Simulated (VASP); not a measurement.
Method: r2SCAN meta-GGA, VASP's PBE PAW potentials (set 64) (plane waves; VASP).

A VASP calculation is set up with these files.

POSCAR:
```
MnGe
1
    4.7948898934    -0.0000000000     0.0000000000
   -0.0000000000     4.7948898934    -0.0000000000
    0.0000000000     0.0000000000     4.7948898934
Mn Ge
4 4
Direct
  0.6380114405   0.1380114405   0.3619885595
  0.8619885595   0.8619885595   0.8619885595
  0.1380114405   0.3619885595   0.6380114405
  0.3619885595   0.6380114405   0.1380114405
  0.3431291418   0.8431291418   0.6568708582
  0.1568708582   0.1568708582   0.1568708582
  0.8431291418   0.6568708582   0.3431291418
  0.6568708582   0.3431291418   0.8431291418
```

KPOINTS:
```
Regular mesh
0
G
6 6 6
```

### INCAR
```
SYSTEM=MnGe
PREC=Accurate; ENCUT=400; LREAL=.FALSE.
LASPH=.TRUE.
EDIFF=1E-6; NELM=100; ALGO=Normal
LMAXMIX=4; LMIXTAU=.TRUE.
ISMEAR=1; SIGMA=0.1
METAGGA=R2SCAN
ISPIN=2
IBRION=2; NSW=60; ISIF=3
EDIFFG=-0.02
LWAVE=.FALSE.; LCHARG=.FALSE.; LORBIT=10
```

POTCAR, in this order: Mn_pv Ge_d (PBE.64 set). Program: vasp_std. The INCAR's line for the spin-polarised start is left out here.

Output of the run:

### OUTCAR
```
 ion  position               nearest neighbor table
   1  0.638  0.138  0.362-   5 2.45   6 2.51   8 2.51   7 2.51   6 2.68   7 2.68   8 2.68   4 2.94
                             2 2.94   2 2.94   3 2.94   4 2.94   3 2.94
   2  0.862  0.862  0.862-   6 2.45   5 2.51   7 2.51   8 2.51   7 2.68   8 2.68   5 2.68   1 2.94
                             3 2.94   3 2.94   4 2.94   4 2.94   1 2.94
   3  0.138  0.362  0.638-   7 2.45   6 2.51   8 2.51   5 2.51   8 2.68   6 2.68   5 2.68   4 2.94
                             1 2.94   4 2.94   2 2.94   2 2.94   1 2.94
   4  0.362  0.638  0.138-   8 2.45   7 2.51   5 2.51   6 2.51   6 2.68   5 2.68   7 2.68   3 2.94
                             1 2.94   3 2.94   1 2.94   2 2.94   2 2.94
   5  0.343  0.843  0.657-   1 2.45   2 2.51   4 2.51   3 2.51   2 2.68   3 2.68   4 2.68
   6  0.157  0.157  0.157-   2 2.45   1 2.51   3 2.51   4 2.51   3 2.68   4 2.68   1 2.68
   7  0.843  0.657  0.343-   3 2.45   2 2.51   4 2.51   1 2.51   4 2.68   2 2.68   1 2.68
   8  0.657  0.343  0.843-   4 2.45   3 2.51   1 2.51   2 2.51   2 2.68   1 2.68   3 2.68
  LATTYP: Found a simple cubic cell.
 ALAT       =     4.7948898934
 Subroutine PRICEL returns:
 Original cell was already a primitive cell.
 Subroutine GETGRP returns: Found 12 space group operations
The static configuration has the point symmetry C_3 .
 The point group associated with its full space group is T   .
The dynamic configuration has the point symmetry C_3 .
The overall configuration has the point symmetry C_3 .
 Subroutine INISYM returns: Found 12 space group operations
 Subroutine IBZKPT returns following result:
 Found     24 irreducible k-points:
...
```

File OSZICAR:
```
       N       E                     dE             d eps       ncg     rms          rms(c)
DAV:   1     0.125548521772E+04    0.12555E+04   -0.44648E+04  8489   0.366E+03
DAV:   2     0.116610636479E+03   -0.11389E+04   -0.10931E+04  6624   0.948E+02
DAV:   3    -0.117638155807E+03   -0.23425E+03   -0.22227E+03  6672   0.262E+02
DAV:   4    -0.134468211996E+03   -0.16830E+02   -0.16515E+02  7576   0.767E+01
DAV:   5    -0.134958170471E+03   -0.48996E+00   -0.48855E+00  7391   0.154E+01    0.294E+01
DAV:   6    -0.124802226400E+03    0.10156E+02   -0.91663E+01  6897   0.614E+01    0.321E+01
DAV:   7    -0.114840125782E+03    0.99621E+01   -0.25444E+01  6912   0.356E+01    0.690E+00
DAV:   8    -0.115015696619E+03   -0.17557E+00   -0.24647E+00  7533   0.611E+00    0.389E+00
DAV:   9    -0.115191948800E+03   -0.17625E+00   -0.41420E-01  7431   0.354E+00    0.219E+00
DAV:  10    -0.115250598126E+03   -0.58649E-01   -0.88195E-02  7195   0.148E+00    0.137E+00
DAV:  11    -0.115236081658E+03    0.14516E-01   -0.30311E-02  6862   0.863E-01    0.500E-01
DAV:  12    -0.115260178876E+03   -0.24097E-01   -0.20259E-02  6794   0.616E-01    0.131E-01
DAV:  13    -0.115260582570E+03   -0.40369E-03   -0.17155E-03  7421   0.188E-01    0.871E-02
DAV:  14    -0.115260501735E+03    0.80835E-04   -0.45222E-04  7028   0.905E-02    0.329E-02
DAV:  15    -0.115260523290E+03   -0.21555E-04   -0.65083E-05  6474   0.398E-02    0.137E-02
DAV:  16    -0.115260525063E+03   -0.17738E-05   -0.14887E-05  5880   0.183E-02    0.609E-03
DAV:  17    -0.115260516724E+03    0.83392E-05   -0.27123E-06  5128   0.910E-03    0.344E-03
DAV:  18    -0.115260521310E+03   -0.45859E-05   -0.35886E-07  3505   0.362E-03    0.160E-03
DAV:  19    -0.115260520611E+03    0.69913E-06   -0.12316E-07  3392   0.217E-03
   1 F= -.11526052E+03 E0= -.11525994E+03  d E =-.115261E+03  mag=    10.1845
       N       E                     dE             d eps       ncg     rms          rms(c)
DAV:   1    -0.115260584916E+03   -0.63606E-04   -0.26505E-01  9000   0.413E+00    0.258E-01
DAV:   2    -0.115261619060E+03   -0.10341E-02   -0.15037E-02  7264   0.800E-01    0.140E-01
DAV:   3    -0.115261426839E+03    0.19222E-03   -0.11174E-03  7506   0.273E-01    0.944E-02
DAV:   4    -0.115261417601E+03    0.92382E-05   -0.11749E-04  7827   0.772E-02    0.418E-02
DAV:   5    -0.115261380819E+03    0.36781E-04   -0.64155E-05  8105   0.659E-02    0.216E-02
DAV:   6    -0.115261372127E+03    0.86919E-05   -0.15614E-05  6839   0.338E-02    0.683E-03
DAV:   7    -0.115261376307E+03   -0.41800E-05   -0.13583E-06  3942   0.117E-02    0.306E-03
DAV:   8    -0.115261377122E+03   -0.81450E-06   -0.45431E-07  3352   0.488E-03
   2 F= -.11526138E+03 E0= -.11526077E+03  d E =-.856511E-03  mag=    10.1773
       N       E                     dE             d eps       ncg     rms          rms(c)
DAV:   1    -0.115260858600E+03    0.51771E-03   -0.26006E-01  9000   0.409E+00    0.255E-01
DAV:   2    -0.115261874937E+03   -0.10163E-02   -0.14758E-02  7288   0.793E-01    0.138E-01
DAV:   3    -0.115261685757E+03    0.18918E-03   -0.10828E-03  7509   0.269E-01    0.932E-02
DAV:   4    -0.115261676915E+03    0.88424E-05   -0.11421E-04  7795   0.763E-02    0.413E-02
DAV:   5    -0.115261640190E+03    0.36725E-04   -0.62837E-05  8105   0.652E-02    0.214E-02
DAV:   6    -0.115261631676E+03    0.85135E-05   -0.15325E-05  6836   0.335E-02    0.678E-03
DAV:   7    -0.115261635669E+03   -0.39929E-05   -0.13377E-06  3926   0.116E-02    0.302E-03
DAV:   8    -0.115261636497E+03   -0.82835E-06   -0.44921E-07  3332   0.485E-03
   3 F= -.11526164E+03 E0= -.11526101E+03  d E =-.111589E-02  mag=    10.1699
```

OUTCAR:
```
------------------------ aborting loop because EDIFF is reached ----------------------------------------
  FORCE on cell =-STRESS in cart. coord.  units (eV):
  Direction    XX          YY          ZZ          XY          YZ          ZX
  --------------------------------------------------------------------------------------
  Total        0.0542695      0.0542695      0.0542695     -0.0000000     -0.0000000      0.0000000
  in kB        0.7898463      0.7898463      0.7898463     -0.0000000     -0.0000000      0.0000000
  external PRESSURE =       0.7898463 kB  Pullay stress =       0.0000000 kB
  volume of cell :      110.08
      direct lattice vectors                 reciprocal lattice vectors
     4.792638548 -0.000000000 -0.000000000     0.208653332  0.000000000  0.000000000
    -0.000000000  4.792638548  0.000000000     0.000000000  0.208653332  0.000000000
     0.000000000 -0.000000000  4.792638548     0.000000000 -0.000000000  0.208653332
 POSITION                                       TOTAL-FORCE (eV/Angst)
 -----------------------------------------------------------------------------------
      3.05901      0.66269      1.73363         0.003380      0.003380     -0.003380
      4.12995      4.12995      4.12995        -0.003380     -0.003380     -0.003380
      0.66269      1.73363      3.05901         0.003380     -0.003380      0.003380
      1.73363      3.05901      0.66269        -0.003380      0.003380      0.003380
      1.64031      4.03663      3.15232         0.000863      0.000863     -0.000863
      0.75601      0.75601      0.75601        -0.000863     -0.000863     -0.000863
      4.03663      3.15232      1.64031         0.000863     -0.000863      0.000863
      3.15232      1.64031      4.03663        -0.000863      0.000863      0.000863
 -----------------------------------------------------------------------------------
    total drift:                               -0.000000      0.000002     -0.000000
  FREE ENERGIE OF THE ION-ELECTRON SYSTEM (eV)
  ---------------------------------------------------
  free  energy   TOTEN  =      -115.2616364975 eV

  energy  without entropy=     -115.2597630682  energy(sigma->0) =     -115.26101202

 total charge

# of ion       s       p       d       tot
------------------------------------------
    1        0.303   6.290   5.135  11.728
    2        0.303   6.290   5.135  11.728
    3        0.303   6.290   5.135  11.728
    4        0.303   6.290   5.135  11.728
    5        1.119   1.264  10.084  12.467
    6        1.119   1.264  10.084  12.467
    7        1.119   1.264  10.084  12.467
    8        1.119   1.264  10.084  12.467
--------------------------------------------------
tot          5.686  30.218  60.876  96.780

 magnetization (x)

# of ion       s       p       d       tot
------------------------------------------
    1        0.001  -0.004   2.867   2.863
    2        0.001  -0.004   2.867   2.863
    3        0.001  -0.004   2.867   2.863
    4        0.001  -0.004   2.867   2.863
    5       -0.028  -0.192  -0.004  -0.224
    6       -0.028  -0.192  -0.004  -0.224
    7       -0.028  -0.192  -0.004  -0.224
    8       -0.028  -0.192  -0.004  -0.224
--------------------------------------------------
tot         -0.108  -0.784  11.450  10.557

 reached required accuracy - stopping structural energy minimisation
```
(Selected blocks of OUTCAR.)

**CONTCAR**
```
MnGe
   1.00000000000000
     4.7926385477671083   -0.0000000000000000   -0.0000000000000000
    -0.0000000000000000    4.7926385477671083    0.0000000000000000
     0.0000000000000000   -0.0000000000000000    4.7926385477671083
  Mn              Ge
     4     4
Direct
     0.6382716804590179    0.1382716804590180    0.3617283195409819
     0.8617283195409821    0.8617283195409821    0.8617283195409821
     0.1382716804590180    0.3617283195409819    0.6382716804590179
     0.3617283195409819    0.6382716804590179    0.1382716804590180
     0.3422570148698801    0.8422570148698800    0.6577429851301200
     0.1577429851301199    0.1577429851301199    0.1577429851301199
     0.8422570148698800    0.6577429851301200    0.3422570148698801
     0.6577429851301200    0.3422570148698801    0.8422570148698800
```

The run starts as a collinear ferromagnet, with all Mn moments parallel and small opposite moments on Ge. Real MnGe orders as a long-period spin helix at low temperature, which this cell can't hold.

The structure comes from a computed database's MnGe entry (P2_13); how it stands against other phases isn't given here. This run relaxes it. Symmetry was kept, so distortions that lower it aren't found. The start is the result of an earlier pass.
